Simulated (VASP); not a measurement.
VASP runs on Al2Au (space group Fm-3m) share one base input (PBE GGA, plane waves, VASP's PBE PAW potentials (set 64)) and change the settings named in each case.

File POSCAR:
```
Al2Au
1
    0.0000000000     3.0431670000     3.0431670000
    3.0431670000     0.0000000000     3.0431670000
    3.0431670000     3.0431670000     0.0000000000
Al Au
2 1
Direct
  0.2500000000   0.2500000000   0.2500000000
  0.7500000000   0.7500000000   0.7500000000
  0.0000000000   0.0000000000   0.0000000000
```

### KPOINTS
```
Automatic mesh
0
G
9 9 9
0 0 0
```

### INCAR
```
SYSTEM = Al2Au
PREC = Accurate
ENCUT = 300
EDIFF = 1E-6
NELM = 100
ALGO = Normal
LREAL = .FALSE.
LASPH = .TRUE.
ISMEAR = -1
SIGMA = 0.1
GGA = PE
LMAXMIX = 6
LWAVE = .FALSE.
LCHARG = .FALSE.
ISIF = 2
```

POTCAR, in this order: Al Au (PBE.64 set). Program: vasp_std.

```json
[
 {"change": "base run", "E(σ→0) (eV/atom)": "-4.0078", "pressure (GPa)": "-1.68", "−TS (eV)": "-0.0339"},
 {"change": "GGA = PS", "E(σ→0) (eV/atom)": "___", "pressure (GPa)": "___", "−TS (eV)": "___"},
 {"change": "GGA_COMPAT = .FALSE., LNONCOLLINEAR = .TRUE., LSORBIT = .TRUE., MAGMOM = 0.0 0.0 0.0 0.0 0.0 0.0 0.0 0.0 0.0, program vasp_ncl", "E(σ→0) (eV/atom)": "___", "pressure (GPa)": "___", "−TS (eV)": "___"},
 {"change": "KPOINTS 4×4×4 Γ-centred mesh", "E(σ→0) (eV/atom)": "-4.0075", "pressure (GPa)": "-2.51", "−TS (eV)": "-0.0409"}
]
```

Q: Some entries are withheld; supply them.

A: 
- GGA_COMPAT = .FALSE., LNONCOLLINEAR = .TRUE., LSORBIT = .TRUE., MAGMOM = 0.0 0.0 0.0 0.0 0.0 0.0 0.0 0.0 0.0, program vasp_ncl, E(σ→0) (eV/atom): -4.1304
- GGA_COMPAT = .FALSE., LNONCOLLINEAR = .TRUE., LSORBIT = .TRUE., MAGMOM = 0.0 0.0 0.0 0.0 0.0 0.0 0.0 0.0 0.0, program vasp_ncl, pressure (GPa): -2.22
- GGA_COMPAT = .FALSE., LNONCOLLINEAR = .TRUE., LSORBIT = .TRUE., MAGMOM = 0.0 0.0 0.0 0.0 0.0 0.0 0.0 0.0 0.0, program vasp_ncl, −TS (eV): -0.0322
- GGA = PS, E(σ→0) (eV/atom): -4.4829
- GGA = PS, pressure (GPa): -4.64
- GGA = PS, −TS (eV): -0.0337

Energies of different potentials or functionals have different zeros.

The structure comes from a computed database's Al2Au entry; how it stands against other phases isn't given here. The cell was not relaxed at this level, its lattice was scaled by up to 2.5 %. The electron count is odd and the run is not spin-polarised, which forces a metal.
